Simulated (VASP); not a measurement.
A convergence study with VASP on AgI (wurtzite): a few settings are varied, all else stays as given below, so the limit is that of these other settings.

```
CELL_PARAMETERS angstrom
      2.29500    -3.97506     0.00000
      2.29500     3.97506     0.00000
      0.00000     0.00000     7.51000
ATOMIC_POSITIONS crystal
  Ag 0.66667 0.33333 0.50000
  Ag 0.33333 0.66667 0.00000
  I  0.66667 0.33333 0.87500
  I  0.33333 0.66667 0.37500
```

Method: PBE GGA, VASP's PBE PAW potentials (set 64) (plane waves; VASP). The last row used: 550 eV cut-off, 12×12×8 Γ-centred mesh, second-order Methfessel-Paxton smearing of 0.40 eV, potentials Ag I.

Gaps are read on the run's mesh, which can miss a band edge.

| setting | E (eV/atom) | pressure (GPa) | gap on the mesh (eV) | irreducible k-points |
|---|---|---|---|---|
| ISMEAR = -1, SIGMA = 0.01, 3×3×2 mesh | -2.3588 | 2.09 | 1.362 | 6 |
| ISMEAR = -1, SIGMA = 0.1, 3×3×2 mesh | -2.3588 | 2.09 | 1.362 | 6 |
| ISMEAR = 0, SIGMA = 0.01, 3×3×2 mesh | -2.3588 | 2.09 | 1.362 | 6 |
| ISMEAR = 0, SIGMA = 0.2, 3×3×2 mesh | -2.3588 | 2.09 | 1.362 | 6 |
| ISMEAR = 1, SIGMA = 0.05, 3×3×2 mesh | -2.3588 | 2.09 | 1.362 | 6 |
| ISMEAR = 1, SIGMA = 0.2, 3×3×2 mesh | -2.3586 | 2.09 | 1.363 | 6 |
| ISMEAR = 2, SIGMA = 0.05, 3×3×2 mesh | -2.3588 | 2.09 | 1.362 | 6 |
| ISMEAR = 2, SIGMA = 0.2, 3×3×2 mesh | -2.3586 | 2.09 | 1.363 | 6 |
| ISMEAR = -1, SIGMA = 0.01, 6×6×4 mesh | -2.3837 | 1.79 | 1.370 | 21 |
| ISMEAR = -1, SIGMA = 0.2, 6×6×4 mesh | -2.3833 | 1.79 | 1.370 | 21 |
| ISMEAR = 0, SIGMA = 0.01, 6×6×4 mesh | -2.3837 | 1.79 | 1.370 | 21 |
| ISMEAR = 0, SIGMA = 0.4, 6×6×4 mesh | -2.3836 | 1.79 | 1.370 | 21 |
| ISMEAR = 1, SIGMA = 0.05, 6×6×4 mesh | -2.3837 | 1.79 | 1.370 | 21 |
| ISMEAR = 1, SIGMA = 0.4, 6×6×4 mesh | -2.3838 | 1.75 | 1.371 | 21 |
| ISMEAR = 2, SIGMA = 0.05, 6×6×4 mesh | -2.3837 | 1.79 | 1.370 | 21 |
| ISMEAR = 2, SIGMA = 0.4, 6×6×4 mesh | [?] | 1.79 | 1.370 | 21 |
| ISMEAR = -1, SIGMA = 0.05, 12×12×8 mesh | -2.3840 | 1.78 | 1.370 | 95 |
| ISMEAR = -1, SIGMA = 0.2, 12×12×8 mesh | -2.3836 | 1.79 | 1.370 | 95 |
| ISMEAR = 0, SIGMA = 0.1, 12×12×8 mesh | -2.3840 | 1.78 | 1.370 | 95 |
| ISMEAR = 0, SIGMA = 0.4, 12×12×8 mesh | -2.3839 | 1.78 | 1.370 | 95 |
| ISMEAR = 1, SIGMA = 0.1, 12×12×8 mesh | -2.3840 | 1.78 | 1.370 | 95 |
| ISMEAR = 1, SIGMA = 0.4, 12×12×8 mesh | -2.3840 | 1.75 | 1.371 | 95 |
| ISMEAR = 2, SIGMA = 0.1, 12×12×8 mesh | -2.3839 | 1.78 | 1.370 | 95 |
| ISMEAR = 2, SIGMA = 0.4, 12×12×8 mesh | -2.3838 | 1.78 | 1.370 | 95 |

Problem. Complete the blanks.

Solution. 
- ISMEAR = 2, SIGMA = 0.4, 6×6×4 mesh, E (eV/atom): -2.3834

Left out are rungs that failed or repeat a setting and relaxations that didn't move; long series are thinned to 24 rows.

The compound is AgI in the wurtzite structure. The cell was not relaxed at this level.
